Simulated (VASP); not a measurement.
# GaMo2 (Immm) in VASP: single point with PBE

Aim: the single point of GaMo2 with PBE.

Everything below comes from runs of VASP 6.6.1. Logs are shortened: lines on timing, memory, paths and dates and some standing lists are left out, and cuts for length are marked.

## Step 1: The cell of the first run

Symmetry: Immm, No. 71, orthorhombic system. The conventional cell has a = 2.667 Å, b = 4.783 Å, c = 7.471 Å, α = 90.00°, β = 90.00°, γ = 90.00°. Within 3.5 Å of Ga (site symmetry mmm) lie 2 Ga at 2.67 Å and 8 Mo at 2.72 to 2.78 Å. Within 3.4 Å of Mo (site symmetry mm2) lie 7 Mo at 2.59 to 2.97 Å and 4 Ga at 2.72 to 2.78 Å.

## Step 2: Single point, PBE

Input file INCAR:

```
ALGO = Fast ; EDIFF = 1E-6
ENCUT = 520 ; GGA = PE
ISIF = 2 ; ISMEAR = 0
LASPH = T ; LCHARG = F
LREAL = F ; LWAVE = F
NBANDS = 50 ; NELM = 80
PREC = Accurate ; SIGMA = 0.1
```

Input file KPOINTS:

```
k-points
0
Gamma
  4 4 6
```

Input file POSCAR:

```
GaMo2
1.0
    7.4710231565      0.0000000000      0.0000000000
    0.0000000000      4.7833252828      0.0000000000
    0.0000000000      0.0000000000      2.6671533937
Ga Mo
2 4
Direct
    0.0000000000      0.0000000000      0.0000000000
    0.5000000000      0.5000000000      0.5000000000
    0.1734488101      0.5000043432      0.0000000000
    0.8265511899      0.4999956568      0.0000000000
    0.6734488101     -0.0000043432      0.5000000000
    0.3265511899      1.0000043432      0.5000000000
```

Potentials or basis: VASP PAW PBE potentials, release 64 (Ga_d, Mo_sv).

Command:

```sh
$ cat potpaw_PBE.64/Ga_d/POTCAR potpaw_PBE.64/Mo_sv/POTCAR > POTCAR
$ mpirun -np 1 vasp_std > vasp.out
```

OUTCAR:

```text
EDIFF = 1E-6
   ENCUT = 520
   GGA = PE
   ISIF = 2
   ISMEAR = 0
   LASPH = T
   LREAL = F
   NELM = 80
   PREC = Accurate

 ion  position               nearest neighbor table
   1  0.000  0.000  0.000-   3 2.72   4 2.72   3 2.72   4 2.72   6 2.78   5 2.78   6 2.78   5 2.78

   2  0.500  0.500  0.500-   5 2.72   6 2.72   6 2.72   5 2.72   4 2.78   3 2.78   4 2.78   3 2.78

   3  0.173  0.500  0.000-   4 2.59   1 2.72   1 2.72   2 2.78   2 2.78   6 2.97   6 2.97   6 2.97
                             6 2.97
   4  0.827  0.500  0.000-   3 2.59   1 2.72   1 2.72   2 2.78   2 2.78   5 2.97   5 2.97   5 2.97
                             5 2.97
   5  0.673  1.000  0.500-   6 2.59   2 2.72   2 2.72   1 2.78   1 2.78   4 2.97   4 2.97   4 2.97
                             4 2.97
   6  0.327  0.000  0.500-   5 2.59   2 2.72   2 2.72   1 2.78   1 2.78   3 2.97   3 2.97   3 2.97
                             3 2.97

  LATTYP: Found a simple orthorhombic cell.
 ALAT       =     2.6671533937
 B/A-ratio  =     1.7934196414
 C/A-ratio  =     2.8011224154

  Lattice vectors:

 A1 = (   0.0000000000,   0.0000000000,  -2.6671533937)
 A2 = (   0.0000000000,   4.7833252828,   0.0000000000)
 A3 = (   7.4710231565,   0.0000000000,   0.0000000000)

Analysis of symmetry for initial positions (statically):
=====================================================================
 Subroutine PRICEL returns following result:

  LATTYP: Found a body centered orthorhombic cell.
 ALAT       =     2.6671533937
 B/A-ratio  =     1.7934196414
 C/A-ratio  =     2.8011224154

  Lattice vectors:

 A1 = (  -3.7355115783,   2.3916626414,  -1.3335766968)
 A2 = (  -3.7355115783,  -2.3916626414,   1.3335766969)
 A3 = (   3.7355115783,   2.3916626414,   1.3335766968)

   2 primitive cells build up your supercell.

 Routine SETGRP: Setting up the symmetry group for a
 simple orthorhombic supercell.

 Subroutine GETGRP returns: Found  8 space group operations
 (whereof  8 operations were pure point group operations)
 out of a pool of  8 trial point group operations.

The static configuration has the point symmetry D_2h.

Analysis of symmetry for dynamics (positions and initial velocities):
=====================================================================
 Subroutine PRICEL returns following result:

  LATTYP: Found a body centered orthorhombic cell.
 ALAT       =     2.6671533937
 B/A-ratio  =     1.7934196414
 C/A-ratio  =     2.8011224154

  Lattice vectors:

 A1 = (  -3.7355115783,   2.3916626414,  -1.3335766968)
 A2 = (  -3.7355115783,  -2.3916626414,   1.3335766969)
 A3 = (   3.7355115783,   2.3916626414,   1.3335766968)

   2 primitive cells build up your supercell.

 Routine SETGRP: Setting up the symmetry group for a
 simple orthorhombic supercell.

 Subroutine GETGRP returns: Found  8 space group operations
 (whereof  8 operations were pure point group operations)
 out of a pool of  8 trial point group operations.

The dynamic configuration has the point symmetry D_2h.

 Subroutine INISYM returns: Found  8 space group operations
 (whereof  8 operations are pure point group operations),
 and found     2 'primitive' translations

----------------------------------------------------------------------------------------

                                     Primitive cell

  volume of cell :      47.6571

  direct lattice vectors                    reciprocal lattice vectors
    -3.735511578  2.391662641 -1.333576697    -0.133850475  0.209059585  0.000000000
    -3.735511578 -2.391662641  1.333576697    -0.133850475  0.000000000  0.374931567
     3.735511578  2.391662641  1.333576697     0.000000000  0.209059585  0.374931567

  length of vectors
     4.631686922  4.631686922  4.631686922     0.248237507  0.398107560  0.429277987

  position of ions in fractional coordinates (direct lattice)
     0.000000000  0.000000000  0.000000000
     0.326555533  0.826551190  0.500004343
     0.673444467  0.173448810  0.499995657

  ion indices of the primitive-cell ions
   primitive index   ion index
                 1           1
                 2           3
                 3           4

----------------------------------------------------------------------------------------

 KPOINTS: k-points

Automatic generation of k-mesh.
 Grid dimensions read from file:
 generate k-points for:    4    4    6

 Generating k-lattice:

  Cartesian coordinates                     Fractional coordinates (reciprocal lattice)
     0.033462619  0.000000000  0.000000000     0.250000000  0.000000000  0.000000000
     0.000000000  0.052264896  0.000000000     0.000000000  0.250000000  0.000000000
     0.000000000  0.000000000  0.062488594     0.000000000  0.000000000  0.166666667

  Length of vectors
     0.033462619  0.052264896  0.062488594

  Shift w.r.t. Gamma in fractional coordinates (k-lattice)
     0.000000000  0.000000000  0.000000000

 Subroutine IBZKPT returns following result:
 ===========================================

 Found     36 irreducible k-points:

 Following reciprocal coordinates:
            Coordinates               Weight
  0.000000  0.000000  0.000000      1.000000
  0.250000  0.000000  0.000000      2.000000
  0.500000  0.000000  0.000000      1.000000
  0.000000  0.250000  0.000000      2.000000
  0.250000  0.250000  0.000000      4.000000
  0.500000  0.250000  0.000000      2.000000
[... 16 lines left out ...]
  0.250000  0.250000  0.333333      8.000000
  0.500000  0.250000  0.333333      4.000000
 [... further k-points ...]
   k-points           NKPTS =     36   k-points in BZ     NKDIM =     36   number of bands    NBANDS=     50
   number of dos      NEDOS =    301   number of ions     NIONS =      6
   total plane-waves  NPLWV =  40320
   dimension x,y,z NGX =    56 NGY =   36 NGZ =   20
   dimension x,y,z NGXF=   112 NGYF=   72 NGZF=   40
   ions per type =               2   4
   NGX,Y,Z   is equivalent  to a cutoff of  12.46, 12.51, 12.47 a.u.
   NGXF,Y,Z  is equivalent  to a cutoff of  24.92, 25.02, 24.93 a.u.
 SYSTEM =  unknown system
   PREC   = accura    normal or accurate (medium, high low for compatibility)
   ISTART =      0    job   : 0-new  1-cont  2-samecut
   ICHARG =      2    charge: 1-file 2-atom 10-const
   ISPIN  =      1    spin polarized calculation?
   LNONCOLLINEAR =      F non collinear calculations
   LSORBIT =      F    spin-orbit coupling
   LASPH  =      T    aspherical Exc in radial PAW
   ENCUT  =  520.0 eV  38.22 Ry    6.18 a.u.  13.89  8.89  4.96*2*pi/ulx,y,z
   NELM   =     80;   NELMIN=  2; NELMDL= -5     # of ELM steps
   EDIFF  = 0.1E-05   stopping-criterion for ELM
   LREAL  =      F    real-space projection
[... 7 lines left out ...]
   TEBEG  =    0.0;   TEEND  =   0.0 temperature during run
   PSTRESS=    0.0 pullay stress
   NELECT =      82.0000    total number of electrons
   NUPDOWN=      -1.0000    fix difference up-down
   EMIN   =  10.00;   EMAX   =-10.00  energy-range for DOS
   EFERMI =   0.00;   METHOD = LEGACY
   ISMEAR =     0;   SIGMA  =   0.10  broadening in eV -4-tet -1-fermi 0-gaus
   EFERMI_NEDOS =   21; number of points for ismear=-14 and -15
   IALGO  =     68    algorithm
   IMIX   =      4    mixing-type and parameters
     AMIX     =   0.40;   BMIX     =  1.00
     AMIX_MAG =   1.60;   BMIX_MAG =  1.00
  volume/ion in A,a.u.               =      15.89       107.20
  Fermi-wavevector in a.u.,A,eV,Ry     =   1.557017  2.942336 32.984645  2.424303
  Thomas-Fermi vector in A             =   2.660729
   LORBIT       =      0    0 simple, 1 ext, 2 COOP (PROOUT), +10 PAW based schemes
   GGA     = PE    functional components
   LHFCALC =     F    Hartree Fock is set to
   AEXX    =    0.0000 exact exchange contribution
   IVDW    =     0    specifies the selected vdW correction
   LEPSILON=     F    determine dielectric tensor
   LRPA    =     F    only Hartree local field effects (RPA)
 non-spin polarized calculation
 RMM-DIIS sequential band-by-band and
 Gauss-broadening in eV      SIGMA  =   0.10
  energy-cutoff  :      520.00
  volume of cell :       95.31
 maximum number of plane-waves:      2584
 NGX is ok and might be reduce to    56
   NGX = 27   NGY = 17   NGZ =  9

 number of electron      81.9999997 magnetization

 Free energy of the ion-electron system (eV)
  ---------------------------------------------------
  ext. energy  EPLUGINS =         0.00000000
  ---------------------------------------------------
  free energy    TOTEN  =       -48.80037343 eV

  energy without entropy =      -48.78110419  energy(sigma->0) =      -48.79073881

 E-fermi :  10.3544     XC(G=0): -12.8156

 val. band max:       10.2420671269   @ k =   0.2500   0.0000   0.1667
 cond. band min:      10.3664366842   @ k =   0.2500   0.2500   0.1667
 fundamental gap:      0.1243695573
 Fermi energy:        10.3543959598

 k-point     1 :       0.0000    0.0000    0.0000
  band No.  band energies     occupation
      1     -50.5641      2.00000
      2     -50.4799      2.00000
      3     -50.4636      2.00000
      4     -50.3785      2.00000
      5     -24.9906      2.00000
      6     -24.9496      2.00000
[... 42 lines left out ...]
     49      13.3429      0.00000
     50      13.6746      0.00000

 k-point     2 :       0.2500    0.0000    0.0000
  band No.  band energies     occupation
      1     -50.5572      2.00000
      2     -50.5079      2.00000
      3     -50.4354      2.00000
      4     -50.3855      2.00000
      5     -24.9840      2.00000
      6     -24.9549      2.00000
[... 42 lines left out ...]
     49      13.2279      0.00000
     50      13.5463      0.00000

 k-point     3 :       0.5000    0.0000    0.0000
  band No.  band energies     occupation
      1     -50.5374      2.00000
      2     -50.5374      2.00000
      3     -50.4056      2.00000
      4     -50.4056      2.00000
      5     -24.9688      2.00000
      6     -24.9688      2.00000
[... 1102 lines left out ...]
     49      12.9797      0.00000
     50      13.5581      0.00000

 k-point    24 :       0.5000    0.2500    0.3333
  band No.  band energies     occupation
      1     -50.4150      2.00000
      2     -50.4150      2.00000
      3     -50.3116      2.00000
      4     -50.3116      2.00000
      5     -24.9050      2.00000
      6     -24.9050      2.00000
[... 42 lines left out ...]
     49      13.5202      0.00000
     50      13.5325      0.00000

 [... further k-points ...]

------------------------ aborting loop because EDIFF is reached ----------------------------------------

  FORCE on cell =-STRESS in cart. coord.  units (eV):
  Direction    XX          YY          ZZ          XY          YZ          ZX
  --------------------------------------------------------------------------------------
  -------------------------------------------------------------------------------------
  Total        0.4958865      0.2453019      0.2287747      0.0000000      0.0000000      0.0000000
  in kB        8.3355611      4.1233807      3.8455694      0.0000000      0.0000000      0.0000000
  external PRESSURE =       5.4348371 kB  Pullay stress =       0.0000000 kB

 VOLUME and BASIS-vectors are now :
 -----------------------------------------------------------------------------
  energy-cutoff  :      520.00
  volume of cell :       95.31
      direct lattice vectors                 reciprocal lattice vectors
     7.471023157  0.000000000  0.000000000     0.133850475  0.000000000  0.000000000
     0.000000000  4.783325283  0.000000000     0.000000000  0.209059585  0.000000000
     0.000000000  0.000000000  2.667153394     0.000000000  0.000000000  0.374931567

 POSITION                                       TOTAL-FORCE (eV/Angst)
 -----------------------------------------------------------------------------------
      0.00000      0.00000      0.00000        -0.000000      0.000000     -0.000000
      3.73551      2.39166      1.33358        -0.000000     -0.000000     -0.000000
      1.29584      2.39168      0.00000         0.015239      0.000000     -0.000000
      6.17518      2.39164      0.00000        -0.015239      0.000000     -0.000000
      5.03135      4.78330      1.33358         0.015239      0.000000     -0.000000
      2.43967      0.00002      1.33358        -0.015239      0.000000      0.000000
 -----------------------------------------------------------------------------------
    total drift:                                0.000000      0.000000      0.000000

  FREE ENERGIE OF THE ION-ELECTRON SYSTEM (eV)
  ---------------------------------------------------
  free  energy   TOTEN  =       -48.8003734306 eV

  energy  without entropy=      -48.7811041887  energy(sigma->0) =      -48.79073881
```

It took 5.8 min on 1 thread of Oxide Virtual Turin-like, shared host; peak memory 0.24 GiB.

What came out:

- Free energy: -48.8004 eV
- Pressure: 0.5 GPa
- Largest force: 0.015 eV/Å
- Band gap on the k mesh: zero (bands 41 and 42 overlap by 1.71 eV)

Forces on the atoms (eV/Å):
```
Ga   0.000  0.000  0.000
Ga   0.000  0.000  0.000
Mo   0.015  0.000  0.000
Mo  -0.015  0.000  0.000
Mo   0.015  0.000  0.000
Mo  -0.015  0.000  0.000
```

Caveat: the k points lie up to 0.39 Å⁻¹ apart, too coarse for converged energies and pressures of a metal.

The gap in the log of VASP goes by the Fermi energy; the results here count the filled bands.